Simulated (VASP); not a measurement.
# SnI2 (P-4m2) in VASP: a series of runs

SnI2 is run at these levels: PBE; tasks: single point, relaxation of cell and atoms.

Everything below comes from runs of VASP 6.6.1. Logs are shortened: lines on timing, memory, paths and dates and some standing lists are left out, and cuts for length are marked.

## 1. The cell of the first run

The structure is tetragonal, space group P-4m2 (No. 115). The conventional cell has a = 4.594 Å, b = 4.594 Å, c = 6.496 Å, α = 90.00°, β = 90.00°, γ = 90.00°. Within 3.7 Å of Sn (site symmetry -4m2) lie 4 I at 2.81 Å. I (site symmetry 2mm) has 2 Sn at 2.81 Å within 3.7 Å.

## 2. Single point, PBE (atoms taken out)

File INCAR:

```
PREC = Accurate
ENCUT = 520
EDIFF = 1E-7
ISMEAR = 0
SIGMA = 0.1
LREAL = F
LASPH = T
NELM = 100
ALGO = Normal
ISIF = 2
LWAVE = F
LCHARG = F
GGA = PE
NBANDS = 21
```

File KPOINTS:

```
regular mesh
0
Gamma
  4 4 4
```

File POSCAR:

```
SnI2
1.0
    4.5936097600      0.0000000000      0.0000000000
    0.0000000000      4.5936097600      0.0000000000
    0.0000000000      0.0000000000      6.4963452300
Sn I
1 2
Direct
    0.0000000000      0.0000000000      0.0000000000
    0.5000000000      0.0000000000      0.2500000000
    0.0000000000      0.5000000000      0.7500000000
```

Potentials or basis: VASP PAW PBE potentials, release 64 (Sn_d, I).

On the command line:

```console
> cat potpaw_PBE.64/Sn_d/POTCAR potpaw_PBE.64/I/POTCAR > POTCAR
> mpirun -np 1 vasp_std > vasp.out
```

OUTCAR:

```text
PREC = Accurate
   ENCUT = 520
   EDIFF = 1E-7
   ISMEAR = 0
   LREAL = F
   LASPH = T
   NELM = 100
   ISIF = 2
   GGA = PE

 ion  position               nearest neighbor table
   1  0.000  0.000  0.000-   2 2.81   3 2.81   3 2.81   2 2.81
   2  0.500  0.000  0.250-   1 2.81   1 2.81
   3  0.000  0.500  0.750-   1 2.81   1 2.81

  LATTYP: Found a simple tetragonal cell.
 ALAT       =     4.5936097600
 C/A-ratio  =     1.4142135639

  Lattice vectors:

 A1 = (   4.5936097600,   0.0000000000,   0.0000000000)
 A2 = (   0.0000000000,   4.5936097600,   0.0000000000)
 A3 = (   0.0000000000,   0.0000000000,   6.4963452300)

Analysis of symmetry for initial positions (statically):
=====================================================================
 Subroutine PRICEL returns:
 Original cell was already a primitive cell.

 Routine SETGRP: Setting up the symmetry group for a
 simple tetragonal supercell.

 Subroutine GETGRP returns: Found  8 space group operations
 (whereof  8 operations were pure point group operations)
 out of a pool of 16 trial point group operations.

The static configuration has the point symmetry D_2d.

Analysis of symmetry for dynamics (positions and initial velocities):
=====================================================================
 Subroutine PRICEL returns:
 Original cell was already a primitive cell.

 Routine SETGRP: Setting up the symmetry group for a
 simple tetragonal supercell.

 Subroutine GETGRP returns: Found  8 space group operations
 (whereof  8 operations were pure point group operations)
 out of a pool of 16 trial point group operations.

The dynamic configuration has the point symmetry D_2d.

 Subroutine INISYM returns: Found  8 space group operations
 (whereof  8 operations are pure point group operations),
 and found     1 'primitive' translations

----------------------------------------------------------------------------------------

                                     Primitive cell

  volume of cell :     137.0810

  direct lattice vectors                    reciprocal lattice vectors
     4.593609760  0.000000000  0.000000000     0.217693721  0.000000000  0.000000000
     0.000000000  4.593609760  0.000000000     0.000000000  0.217693721  0.000000000
     0.000000000  0.000000000  6.496345230     0.000000000  0.000000000  0.153932706

  length of vectors
     4.593609760  4.593609760  6.496345230     0.217693721  0.217693721  0.153932706
[... 74 lines left out ...]
   ENCUT  =  520.0 eV  38.22 Ry    6.18 a.u.   8.54  8.54 12.08*2*pi/ulx,y,z
   NELM   =    100;   NELMIN=  2; NELMDL= -5     # of ELM steps
   EDIFF  = 0.1E-06   stopping-criterion for ELM
   LREAL  =      F    real-space projection
   EDIFFG = 0.1E-05   stopping-criterion for IOM
   NSW    =      0    number of steps for IOM
   IBRION =     -1    ionic relax: 0-MD 1-quasi-New 2-CG
   NFREE  =      0    steps in history (QN), initial steepest desc. (CG)
   ISIF   =      2    stress and relaxation
   ISYM   =      2    0-nonsym 1-usesym 2-fastsym
   POTIM  = 0.5000    time-step for ionic-motion
   TEBEG  =    0.0;   TEEND  =   0.0 temperature during run
   PSTRESS=    0.0 pullay stress
   NELECT =      28.0000    total number of electrons
   NUPDOWN=      -1.0000    fix difference up-down
   EMIN   =  10.00;   EMAX   =-10.00  energy-range for DOS
   EFERMI =   0.00;   METHOD = LEGACY
   ISMEAR =     0;   SIGMA  =   0.10  broadening in eV -4-tet -1-fermi 0-gaus
   EFERMI_NEDOS =   21; number of points for ismear=-14 and -15
   IALGO  =     38    algorithm
   IMIX   =      4    mixing-type and parameters
     AMIX     =   0.40;   BMIX     =  1.00
     AMIX_MAG =   1.60;   BMIX_MAG =  1.00
  volume/ion in A,a.u.               =      45.69       308.36
  Fermi-wavevector in a.u.,A,eV,Ry     =   0.964129  1.821939 12.647220  0.929544
  Thomas-Fermi vector in A             =   2.093734
   LORBIT       =      0    0 simple, 1 ext, 2 COOP (PROOUT), +10 PAW based schemes
   GGA     = PE    functional components
   LHFCALC =     F    Hartree Fock is set to
   AEXX    =    0.0000 exact exchange contribution
   IVDW    =     0    specifies the selected vdW correction
   LEPSILON=     F    determine dielectric tensor
   LRPA    =     F    only Hartree local field effects (RPA)
 non-spin polarized calculation
 Gauss-broadening in eV      SIGMA  =   0.10
  energy-cutoff  :      520.00
  volume of cell :      137.08
 maximum number of plane-waves:      3712
 NGX is ok and might be reduce to    36
   NGX = 17   NGY = 17   NGZ = 25

 number of electron      28.0000012 magnetization

 Free energy of the ion-electron system (eV)
  ---------------------------------------------------
  ext. energy  EPLUGINS =         0.00000000
  ---------------------------------------------------
  free energy    TOTEN  =        -7.19585823 eV

  energy without entropy =       -7.19286384  energy(sigma->0) =       -7.19436103

 E-fermi :   3.5569     XC(G=0):  -7.4729

 val. band max:        3.1712631751   @ k =   0.5000   0.5000   0.2500
 cond. band min:       3.5870981423   @ k =   0.5000   0.5000   0.5000
 fundamental gap:      0.4158349673
 Fermi energy:         3.5569071353

 k-point     1 :       0.0000    0.0000    0.0000
  band No.  band energies     occupation
      1     -18.5528      2.00000
      2     -18.5219      2.00000
      3     -18.5219      2.00000
      4     -18.4975      2.00000
      5     -18.4854      2.00000
      6     -10.5912      2.00000
[... 421 lines left out ...]
     20       8.9155      0.00000
     21       9.5485      0.00000

------------------------ aborting loop because EDIFF is reached ----------------------------------------

  FORCE on cell =-STRESS in cart. coord.  units (eV):
  Direction    XX          YY          ZZ          XY          YZ          ZX
  --------------------------------------------------------------------------------------
  -------------------------------------------------------------------------------------
  Total        6.5520308      6.5520308      5.9508550      0.0000000      0.0000000      0.0000000
  in kB       76.5789175     76.5789175     69.5524858      0.0000000      0.0000000      0.0000000
  external PRESSURE =      74.2367736 kB  Pullay stress =       0.0000000 kB

 VOLUME and BASIS-vectors are now :
 -----------------------------------------------------------------------------
  energy-cutoff  :      520.00
  volume of cell :      137.08
      direct lattice vectors                 reciprocal lattice vectors
     4.593609760  0.000000000  0.000000000     0.217693721  0.000000000  0.000000000
     0.000000000  4.593609760  0.000000000     0.000000000  0.217693721  0.000000000
     0.000000000  0.000000000  6.496345230     0.000000000  0.000000000  0.153932706

 POSITION                                       TOTAL-FORCE (eV/Angst)
 -----------------------------------------------------------------------------------
      0.00000      0.00000      0.00000         0.000000      0.000000      0.000000
      2.29680      0.00000      1.62409         0.000000      0.000000      1.812993
      0.00000      2.29680      4.87226        -0.000000      0.000000     -1.812993
 -----------------------------------------------------------------------------------
    total drift:                               -0.000000     -0.000000     -0.000000

  FREE ENERGIE OF THE ION-ELECTRON SYSTEM (eV)
  ---------------------------------------------------
  free  energy   TOTEN  =        -7.1958582317 eV

  energy  without entropy=       -7.1928638356  energy(sigma->0) =       -7.19436103
```

stdout:

```text
POSCAR found type information on POSCAR SnI
 POSCAR found :  2 types and       3 ions
 scaLAPACK will be used
 LDA part: xc-table for (Slater+PW92), standard interpolation
 POSCAR, INCAR and KPOINTS ok, starting setup
 FFT: planning ... GRIDC
 FFT: planning ... GRID_SOFT
 FFT: planning ... GRID
 WAVECAR not read
 entering main loop
```

It took 30 s on 1 thread of AMD EPYC 9R45 (Zen 5), shared host; peak memory 0.22 GiB.

Results:

| Item | Value |
| --- | --- |
| Free energy | -7.1959 eV |
| Pressure | 7.4 GPa |
| Largest force | 1.813 eV/Å |

Forces in eV/Å, atoms in the order of the input:
```
Sn   0.000  0.000  0.000
I    0.000  0.000  1.813
I    0.000  0.000 -1.813
```

Stress tensor (GPa, compression positive):
```
7.66 0.00 0.00
0.00 7.66 0.00
0.00 0.00 6.96
```

Caveat: the cell differs from its parent crystal (atoms taken out); the cell stands under pressure; spin-orbit coupling is left out, which moves the levels of the heavy elements; this functional lacks dispersion, which binds the layers, so the pressure and a relaxed spacing across them are unreliable; forces of over 1 eV/Å act on the atoms, so gaps and moduli don't describe the material at rest.

## 3. Single point, PBE (atoms taken out)

File INCAR:

```
ALGO = Normal ; EDIFF = 1E-6
ENCUT = 520 ; GGA = PE
ISIF = 2 ; ISMEAR = 0
LASPH = T ; LCHARG = F
LREAL = F ; LWAVE = F
NBANDS = 21 ; NELM = 100
PREC = Accurate ; SIGMA = 0.1
```

File KPOINTS:

```
k-points
0
Gamma
  4 4 4
```

File POSCAR:

```
SnI2
1.0
    4.9448424201      0.0000000000      0.0000000000
    0.0000000000      4.9448424201      0.0000000000
    0.0000000000      0.0000000000      6.9876068508
Sn I
1 2
Direct
    0.0000000000      0.0000000000      0.0000000000
    0.5000000000      0.0000000000      0.2666589080
    0.0000000000      0.5000000000      0.7333410920
```

Potentials or basis: VASP PAW PBE potentials, release 64 (Sn_d, I).

On the command line:

```console
> cat potpaw_PBE.64/Sn_d/POTCAR potpaw_PBE.64/I/POTCAR > POTCAR
> mpirun -np 1 vasp_std > vasp.out
```

Wall time 41 s (1 thread of AMD EPYC 9R45 (Zen 5), shared host); peak memory 0.26 GiB.

The run converged. Its results:

* Free energy: -8.0212 eV
* Pressure: 0.0 GPa
* Largest force: 0.020 eV/Å
* Band gap on the k mesh: 1.14 eV (least direct gap 1.61 eV)

Forces on the atoms (eV/Å):
```
Sn   0.000  0.000  0.000
I    0.000  0.000 -0.020
I    0.000  0.000  0.020
```

Stress tensor (GPa, compression positive):
```
 0.02  0.00  0.00
 0.00  0.02  0.00
 0.00  0.00 -0.07
```

Levels at points of the mesh, in eV from the valence-band top:
```
           k point  band 12  band 13  band 14  band 15  band 16  band 17
(0.00, 0.00, 0.00)    -1.14    -1.14    -1.11     1.34     2.84     2.84
(0.50, 0.00, 0.00)    -1.82    -1.11    -0.41     2.60     2.66     2.91
(0.50, 0.50, 0.00)    -2.00    -1.31    -0.50     2.08     2.08     4.35
(0.00, 0.00, 0.50)    -1.27    -1.27    -0.47     1.14     2.99     2.99
(0.50, 0.00, 0.50)    -1.35    -1.11    -0.92     2.52     2.73     2.87
(0.50, 0.50, 0.50)    -1.70    -1.67     0.00     2.59     2.59     4.02
```

Caveat: the cell differs from its parent crystal (atoms taken out); spin-orbit coupling is left out, which moves the levels of the heavy elements; this functional lacks dispersion, which binds the layers, so the pressure and a relaxed spacing across them are unreliable. A k mesh can miss the band edges.

[end of part 1 of 2]
